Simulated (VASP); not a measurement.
# B9HN9O in VASP: single point with LDA

Aim: the single point of B9HN9O with LDA.

All numbers are computed with VASP 6.6.1; they aren't measurements. Logs are shortened: lines on timing, memory, paths and dates and some standing lists are left out, and cuts for length are marked.

## Step 1: Starting point

The cell holds a slab with vacuum, 20 atoms: a = 7.530 Å, b = 7.530 Å, c = 11.000 Å, α = 90.00°, β = 90.00°, γ = 120.00°.

The cell was built by a generator and needn't be a form met in nature.

## Step 2: Single point, LDA, collinear spin, typed start

INCAR

```
SYSTEM = B9HN9O
PREC = Accurate ; ENCUT = 520
EDIFF = 1E-7 ; ISMEAR = 0
SIGMA = 0.05 ; LREAL = Auto
LASPH = .TRUE. ; NELM = 150
ALGO = Normal ; ISIF = 2
LWAVE = .FALSE. ; LCHARG = .TRUE.
ISPIN = 2 ; MAGMOM = 0 0 0 0 0 0 0 0 0 0 0 0 0 0 0 0 0 0 1 0
LORBIT = 11 ; LELF = .TRUE.
LVHAR = .TRUE. ; NBANDS = 60
```

KPOINTS

```
regular mesh
0
G
  2 2 1
  0 0 0
```

POSCAR

```
B9HN9O
1.0
    7.5300000000      0.0000000000      0.0000000000
   -3.7650000000      6.5211710000      0.0000000000
    0.0000000000      0.0000000000     11.0000000000
B N O H
9 9 1 1
Direct
   -0.0024922445      0.0011809596      0.0874136086
   -0.0028999481      0.3360737983      0.0863055620
   -0.0032192060      0.6665956764      0.0870447618
    0.3320263980      0.0018509995      0.0869741563
    0.3322104759      0.3356677610      0.0859112427
    0.3307155676      0.6679521770      0.0820109483
    0.6626125645      0.0015555052      0.0862377983
    0.6632420018      0.3353114917      0.1341567468
    0.6630095392      0.6664595788      0.0859412627
    0.2194828528      0.1124164206      0.0872889078
    0.2195797365      0.4459882625      0.0815240041
    0.2195495776      0.7790855717      0.0824130964
    0.5516066119      0.1098810196      0.0930688899
    0.5513428362      0.4473286328      0.0915011747
    0.5526863455      0.7790802708      0.0814987199
    0.8861439327      0.1125350033      0.0880981395
    0.8887337398      0.4470284191      0.0931400397
    0.8862651712      0.7792056778      0.0873739388
    0.6571144128      0.3412584757      0.2664237132
    0.7218669345      0.2718598988      0.3047643883
```

Potentials or basis: VASP PAW LDA potentials, release 64 (B, N, O, H).

Started as:

```bash
$ cat potpaw_LDA.64/B/POTCAR potpaw_LDA.64/N/POTCAR potpaw_LDA.64/O/POTCAR potpaw_LDA.64/H/POTCAR > POTCAR
$ mpirun -np 1 vasp_std > vasp.out
```

OUTCAR:

```text
SYSTEM = B9HN9O
   PREC = Accurate
   ENCUT = 520
   EDIFF = 1E-7
   ISMEAR = 0
   LREAL = Auto
   LASPH = .TRUE.
   NELM = 150
   ISIF = 2
   ISPIN = 2
   LORBIT = 11

 ion  position               nearest neighbor table
   1  0.998  0.001  0.087-  10 1.45  18 1.45  16 1.45
   2  0.997  0.336  0.086-  17 1.43  11 1.45  16 1.46
   3  0.997  0.667  0.087-  17 1.43  12 1.45  18 1.46
   4  0.332  0.002  0.087-  13 1.43  12 1.45  10 1.45
   5  0.332  0.336  0.086-  14 1.43  11 1.45  10 1.46
   6  0.331  0.668  0.082-  11 1.45  15 1.45  12 1.45
   7  0.663  0.002  0.086-  13 1.43  15 1.45  16 1.46
   8  0.663  0.335  0.134-  19 1.46  14 1.53  13 1.54  17 1.54
   9  0.663  0.666  0.086-  14 1.43  15 1.45  18 1.46
  10  0.219  0.112  0.087-   1 1.45   4 1.45   5 1.46
  11  0.220  0.446  0.082-   6 1.45   2 1.45   5 1.45
  12  0.220  0.779  0.082-   6 1.45   4 1.45   3 1.45
  13  0.552  0.110  0.093-   7 1.43   4 1.43   8 1.54
  14  0.551  0.447  0.092-   9 1.43   5 1.43   8 1.53
  15  0.553  0.779  0.081-   6 1.45   7 1.45   9 1.45
  16  0.886  0.113  0.088-   1 1.45   7 1.46   2 1.46
  17  0.889  0.447  0.093-   2 1.43   3 1.43   8 1.54
  18  0.886  0.779  0.087-   1 1.45   3 1.46   9 1.46
  19  0.657  0.341  0.266-  20 0.97   8 1.46
  20  0.722  0.272  0.305-  19 0.97

  LATTYP: Found a hexagonal cell.
 ALAT       =     7.5300000000
 C/A-ratio  =     1.4608233732

  Lattice vectors:

 A1 = (   7.5300000000,   0.0000000000,   0.0000000000)
 A2 = (  -3.7650000000,   6.5211710000,   0.0000000000)
 A3 = (   0.0000000000,   0.0000000000,  11.0000000000)

Analysis of symmetry for initial positions (statically):
=====================================================================
 Subroutine PRICEL returns:
 Original cell was already a primitive cell.

 Routine SETGRP: Setting up the symmetry group for a
 hexagonal supercell.

 Subroutine GETGRP returns: Found  1 space group operations
 (whereof  1 operations were pure point group operations)
 out of a pool of 24 trial point group operations.

The static configuration has the point symmetry C_1 .

Analysis of symmetry for dynamics (positions and initial velocities):
=====================================================================
 Subroutine PRICEL returns:
 Original cell was already a primitive cell.

 Routine SETGRP: Setting up the symmetry group for a
 hexagonal supercell.

 Subroutine GETGRP returns: Found  1 space group operations
 (whereof  1 operations were pure point group operations)
 out of a pool of 24 trial point group operations.

The dynamic configuration has the point symmetry C_1 .

Analysis of structural, dynamic, and magnetic symmetry:
=====================================================================
 Subroutine PRICEL returns:
 Original cell was already a primitive cell.

 Routine SETGRP: Setting up the symmetry group for a
 hexagonal supercell.

 Subroutine GETGRP returns: Found  1 space group operations
 (whereof  1 operations were pure point group operations)
 out of a pool of 24 trial point group operations.

The overall configuration has the point symmetry C_1 .

 Subroutine INISYM returns: Found  1 space group operations
 (whereof  1 operations are pure point group operations),
 and found     1 'primitive' translations

----------------------------------------------------------------------------------------

                                     Primitive cell

  volume of cell :     540.1486

  direct lattice vectors                    reciprocal lattice vectors
     7.530000000  0.000000000  0.000000000     0.132802125  0.076673346  0.000000000
    -3.765000000  6.521171000  0.000000000     0.000000000  0.153346692  0.000000000
     0.000000000  0.000000000 11.000000000     0.000000000  0.000000000  0.090909091

  length of vectors
     7.530000000  7.529999748 11.000000000     0.153346687  0.153346692  0.090909091

  position of ions in fractional coordinates (direct lattice)
     0.997507756  0.001180960  0.087413609
[... 76 lines left out ...]
   number of dos      NEDOS =    301   number of ions     NIONS =     20
   total plane-waves  NPLWV = 263424
   dimension x,y,z NGX =    56 NGY =   56 NGZ =   84
   dimension x,y,z NGXF=   112 NGYF=  112 NGZF=  168
   ions per type =               9   9   1   1
   NGX,Y,Z   is equivalent  to a cutoff of  12.36, 12.36, 12.70 a.u.
   NGXF,Y,Z  is equivalent  to a cutoff of  24.73, 24.73, 25.39 a.u.
 SYSTEM =  B9HN9O
   PREC   = accura    normal or accurate (medium, high low for compatibility)
   ISTART =      0    job   : 0-new  1-cont  2-samecut
   ICHARG =      2    charge: 1-file 2-atom 10-const
   ISPIN  =      2    spin polarized calculation?
   LNONCOLLINEAR =      F non collinear calculations
   LSORBIT =      F    spin-orbit coupling
   LASPH  =      T    aspherical Exc in radial PAW
   ENCUT  =  520.0 eV  38.22 Ry    6.18 a.u.  14.00 14.00 20.45*2*pi/ulx,y,z
   NELM   =    150;   NELMIN=  2; NELMDL= -5     # of ELM steps
   EDIFF  = 0.1E-06   stopping-criterion for ELM
   LREAL  =      T    real-space projection
   EDIFFG = 0.1E-05   stopping-criterion for IOM
   NSW    =      0    number of steps for IOM
   IBRION =     -1    ionic relax: 0-MD 1-quasi-New 2-CG
   NFREE  =      0    steps in history (QN), initial steepest desc. (CG)
   ISIF   =      2    stress and relaxation
   ISYM   =      2    0-nonsym 1-usesym 2-fastsym
   POTIM  = 0.5000    time-step for ionic-motion
   TEBEG  =    0.0;   TEEND  =   0.0 temperature during run
   PSTRESS=    0.0 pullay stress
   NELECT =      79.0000    total number of electrons
   NUPDOWN=      -1.0000    fix difference up-down
   EMIN   =  10.00;   EMAX   =-10.00  energy-range for DOS
   EFERMI =   0.00;   METHOD = LEGACY
   ISMEAR =     0;   SIGMA  =   0.05  broadening in eV -4-tet -1-fermi 0-gaus
   EFERMI_NEDOS =   21; number of points for ismear=-14 and -15
   IALGO  =     38    algorithm
   IMIX   =      4    mixing-type and parameters
     AMIX     =   0.40;   BMIX     =  1.00
     AMIX_MAG =   1.60;   BMIX_MAG =  1.00
  volume/ion in A,a.u.               =      27.01       182.26
  Fermi-wavevector in a.u.,A,eV,Ry     =   0.862540  1.629965 10.122407  0.743976
  Thomas-Fermi vector in A             =   1.980358
   LORBIT       =     11    0 simple, 1 ext, 2 COOP (PROOUT), +10 PAW based schemes
   GGA     = CA    functional components
   LHFCALC =     F    Hartree Fock is set to
   AEXX    =    0.0000 exact exchange contribution
   IVDW    =     0    specifies the selected vdW correction
   LEPSILON=     F    determine dielectric tensor
   LRPA    =     F    only Hartree local field effects (RPA)
 spin polarized calculation
 Gauss-broadening in eV      SIGMA  =   0.05
  energy-cutoff  :      520.00
  volume of cell :      540.15
 maximum number of plane-waves:     14526
   NGX = 29   NGY = 29   NGZ = 41

 number of electron      79.0000000 magnetization      -0.0000123

 number of electron      79.0000000 magnetization       0.0000366

 Free energy of the ion-electron system (eV)
  ---------------------------------------------------
  ext. energy  EPLUGINS =         0.00000000
  ---------------------------------------------------
  free energy    TOTEN  =      -182.37922217 eV

  energy without entropy =     -182.37738838  energy(sigma->0) =     -182.37830528

 E-fermi :  -3.6530     XC(G=0):  -4.2149

 val. band max:       -3.7328803884   @ k =   0.5000  -0.0000   0.0000
 cond. band min:      -3.5807538074   @ k =   0.0000   0.0000   0.0000
 fundamental gap:      0.1521265811
 Fermi energy:        -3.6530174351

 spin component 1

 k-point     1 :       0.0000    0.0000    0.0000
  band No.  band energies     occupation
      1     -21.9709      1.00000
      2     -20.9548      1.00000
      3     -19.2877      1.00000
      4     -19.2534      1.00000
      5     -19.2486      1.00000
      6     -19.0352      1.00000
[... 205 lines left out ...]
     50       3.7944      0.00000
     51       3.8720      0.00000
 Fermi energy:        -3.6530174351

 spin component 2

 k-point     1 :       0.0000    0.0000    0.0000
  band No.  band energies     occupation
      1     -21.9708      1.00000
      2     -20.9548      1.00000
      3     -19.2877      1.00000
      4     -19.2534      1.00000
      5     -19.2486      1.00000
      6     -19.0352      1.00000
[... 205 lines left out ...]
     50       3.7944      0.00000
     51       3.8720      0.00000
 [bands above 51 left out]

------------------------ aborting loop because EDIFF is reached ----------------------------------------

  FORCE on cell =-STRESS in cart. coord.  units (eV):
  Direction    XX          YY          ZZ          XY          YZ          ZX
  --------------------------------------------------------------------------------------
  -------------------------------------------------------------------------------------
  Total       -8.1890693     -8.1520254      0.0144149      0.0314770     -0.0403119      0.0836441
  in kB      -24.2902442    -24.1803652      0.0427571      0.0933665     -0.1195722      0.2481034
  external PRESSURE =     -16.1426174 kB  Pullay stress =       0.0000000 kB

 VOLUME and BASIS-vectors are now :
 -----------------------------------------------------------------------------
  energy-cutoff  :      520.00
  volume of cell :      540.15
      direct lattice vectors                 reciprocal lattice vectors
     7.530000000  0.000000000  0.000000000     0.132802125  0.076673346  0.000000000
    -3.765000000  6.521171000  0.000000000     0.000000000  0.153346692  0.000000000
     0.000000000  0.000000000 11.000000000     0.000000000  0.000000000  0.090909091

 POSITION                                       TOTAL-FORCE (eV/Angst)
 -----------------------------------------------------------------------------------
      7.50679      0.00770      0.96155         0.004301     -0.001321      0.001175
      6.24285      2.19159      0.94936         0.005327     -0.009502     -0.001475
      4.99603      4.34698      0.95749        -0.005988      0.004620     -0.004034
      2.49319      0.01207      0.95672        -0.009399      0.005549     -0.005375
      1.23776      2.18895      0.94502         0.005299     -0.005200     -0.000790
     -0.02455      4.35583      0.90212        -0.001387     -0.000315     -0.002226
[... 12 lines left out ...]
      3.66323      2.22540      2.93066        -0.136334      0.081801     -0.011176
      4.41211      1.77284      3.35241         0.147594     -0.086192      0.123493
 -----------------------------------------------------------------------------------
    total drift:                               -0.000391      0.001221      0.007947

  FREE ENERGIE OF THE ION-ELECTRON SYSTEM (eV)
  ---------------------------------------------------
  free  energy   TOTEN  =      -182.3792221733 eV

  energy  without entropy=     -182.3773883806  energy(sigma->0) =     -182.37830528

 total charge

# of ion       s       p       d       tot
------------------------------------------
    1        0.736   1.433   0.000   2.169
    2        0.738   1.441   0.000   2.179
    3        0.738   1.438   0.000   2.176
    4        0.738   1.438   0.000   2.176
    5        0.738   1.438   0.000   2.176
    6        0.738   1.438   0.000   2.176
[... 12 lines left out ...]
   19        1.556   3.586   0.000   5.142
   20        0.616   0.123   0.000   0.739
--------------------------------------------------
tot         19.704  41.223   0.000  60.927

 magnetization (x)

# of ion       s       p       d       tot
------------------------------------------
    1       -0.000  -0.000   0.000  -0.000
    2        0.000   0.000   0.000   0.000
    3       -0.000  -0.000   0.000  -0.000
    4       -0.000  -0.000   0.000  -0.000
    5       -0.000  -0.000   0.000  -0.000
    6        0.000   0.000   0.000   0.000
[... 12 lines left out ...]
   19        0.000   0.000   0.000   0.000
   20       -0.000   0.000   0.000  -0.000
--------------------------------------------------
tot          0.000   0.000   0.000   0.000
```

It took 7.9 min on 1 thread of AMD EPYC 9R14 (Zen 4), shared host; peak memory 0.54 GiB.

What came out:

* Free energy: -182.3792 eV
* Largest force: 0.211 eV/Å
* Band gap on the k mesh: none (metal or under the smearing width)
* Net moment: 0.00 μB per cell
* Valence electrons inside the program's atomic spheres: B 2.17, 2.18, 2.08; N 3.96, 3.95, 3.94; O 5.14; H 0.74

Forces in eV/Å, atoms in the order of the input:
```
B    0.004 -0.001  0.001
B    0.005 -0.010 -0.001
B   -0.006  0.005 -0.004
B   -0.009  0.006 -0.005
B    0.005 -0.005 -0.001
B   -0.001  0.000 -0.002
B    0.012 -0.001 -0.001
B   -0.023  0.015 -0.084
B    0.006 -0.003 -0.001
N   -0.001 -0.001 -0.001
N    0.003  0.000 -0.004
N    0.004 -0.002  0.002
N   -0.004  0.009  0.002
N    0.006 -0.003 -0.006
N    0.000 -0.003 -0.004
N   -0.003  0.001 -0.001
N   -0.009  0.000  0.001
N    0.001 -0.001 -0.003
O   -0.136  0.082 -0.011
H    0.148 -0.086  0.123
```

Caveat: the k mesh is coarse (spacing up to 0.48 Å⁻¹), so the values aren't converged.
